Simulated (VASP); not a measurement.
Computed with PBEsol GGA, VASP's PBE PAW potentials (set 64) (plane waves; VASP 6.6.1).

VASP ran on this input.

File KPOINTS:
```
k-points along high-symmetry lines
15
Line-mode
Reciprocal
  0.000000   0.000000   0.000000 ! GAMMA
 -0.500000  -0.500000   0.000000 ! X

 -0.500000  -0.500000   0.000000 ! X
 -0.375000  -0.375000   0.250000 ! U

 -0.375000  -0.000000   0.375000 ! K
  0.000000   0.000000   0.000000 ! GAMMA

  0.000000   0.000000   0.000000 ! GAMMA
 -0.000000  -0.000000   0.500000 ! L

 -0.000000  -0.000000   0.500000 ! L
 -0.500000  -0.250000   0.250000 ! W

 -0.500000  -0.250000   0.250000 ! W
 -0.500000  -0.500000   0.000000 ! X
```

POSCAR:
```
GaSb
1
    0.0000000000     3.0544226441     3.0544226441
    3.0544226441     0.0000000000     3.0544226441
    3.0544226441     3.0544226441     0.0000000000
Ga Sb
1 1
Direct
  0.0000000000   0.0000000000   0.0000000000
  0.2500000000   0.2500000000   0.2500000000
```

### INCAR
```
ALGO  =  Normal
EDIFF  =  1E-7
ENCUT  =  400
GGA  =  PS
ICHARG  =  11
ISMEAR  =  0
LASPH  =  .TRUE.
LCHARG  =  .FALSE.
LMAXMIX  =  4
LORBIT  =  11
LREAL  =  .FALSE.
LWAVE  =  .FALSE.
NELM  =  100
PREC  =  Accurate
SIGMA  =  0.05
SYSTEM  =  GaSb
```

POTCAR, in this order: Ga_d Sb (PBE.64 set). Program: vasp_std. Read from the step before: CHGCAR.

The resulting files:

**OSZICAR**
```
       N       E                     dE             d eps       ncg     rms          rms(c)
DAV:   1     0.708726642260E+02    0.70873E+02   -0.78971E+03  2356   0.148E+03
DAV:   2    -0.148354252114E+01   -0.72356E+02   -0.70237E+02  2555   0.279E+02
DAV:   3    -0.650345802063E+01   -0.50199E+01   -0.48986E+01  2925   0.666E+01
DAV:   4    -0.659078109227E+01   -0.87323E-01   -0.86822E-01  2756   0.972E+00
DAV:   5    -0.659332245682E+01   -0.25414E-02   -0.25411E-02  2963   0.143E+00
DAV:   6    -0.659344938923E+01   -0.12693E-03   -0.12693E-03  3321   0.281E-01
DAV:   7    -0.659344999553E+01   -0.60630E-06   -0.60681E-06  2958   0.200E-02
DAV:   8    -0.659345000333E+01   -0.78076E-08   -0.73298E-08  2181   0.254E-03
   1 F= -.65934500E+01 E0= -.65919017E+01  d E =-.309664E-02
```

File OUTCAR:
```
 val. band max:        4.7977671054   @ k =   0.0000   0.0000   0.0000

 cond. band min:       5.1318975515   @ k =   0.0000   0.0000   0.5000



 k-point     1 :       0.0000    0.0000    0.0000
  band No.  band energies     occupation
      1     -10.2284      2.00000
      2     -10.2284      2.00000
      3     -10.2284      2.00000
      4     -10.1772      2.00000
      5     -10.1772      2.00000
      6      -6.7595      2.00000
      7       4.7757      1.63996
      8       4.7757      1.63990
      9       4.7757      1.63990
     10       4.7978      1.22824
     11       7.5324      0.00000
     12       7.5324      0.00000
     13       7.5324      0.00000

 k-point     2 :      -0.0357   -0.0357    0.0000
  band No.  band energies     occupation
      1     -10.2289      2.00000
      2     -10.2279      2.00000
      3     -10.2279      2.00000
      4     -10.1773      2.00000
      5     -10.1771      2.00000
      6      -6.7418      2.00000
      7       4.1904      2.00000
      8       4.7000      1.99776
      9       4.7000      1.99776
     10       5.3696      0.00000
     11       7.4716      0.00000
     12       7.6305      0.00000
     13       7.6305      0.00000

 k-point     3 :      -0.0714   -0.0714    0.0000
  band No.  band energies     occupation
      1     -10.2308      2.00000
      2     -10.2270      2.00000
      3     -10.2270      2.00000
      4     -10.1776      2.00000
      5     -10.1770      2.00000
      6      -6.6887      2.00000
      7       3.5918      2.00000
      8       4.5010      2.00000
      9       4.5010      2.00000
     10       5.9139      0.00000
     11       7.3256      0.00000
     12       7.8965      0.00000
     13       7.8965      0.00000

 k-point     4 :      -0.1071   -0.1071    0.0000
  band No.  band energies     occupation
      1     -10.2340      2.00000
      2     -10.2255      2.00000
      3     -10.2255      2.00000
      4     -10.1782      2.00000
...
```

The density is held fixed in this step, so its total energy and stress have no physical meaning. Unless said otherwise, spin-orbit coupling is left out, though it shifts the bands of the heavy elements here.

The compound is GaSb in the zinc blende structure. It was relaxed first. Its 18 electrons fill nine bands, so the gap lies between bands 9 and 10: it is direct at Γ and only 0.022 eV. Smearing partly fills band 10 there, so the "val. band max" and "cond. band min" lines in OUTCAR take that band for a valence band and don't give the gap.
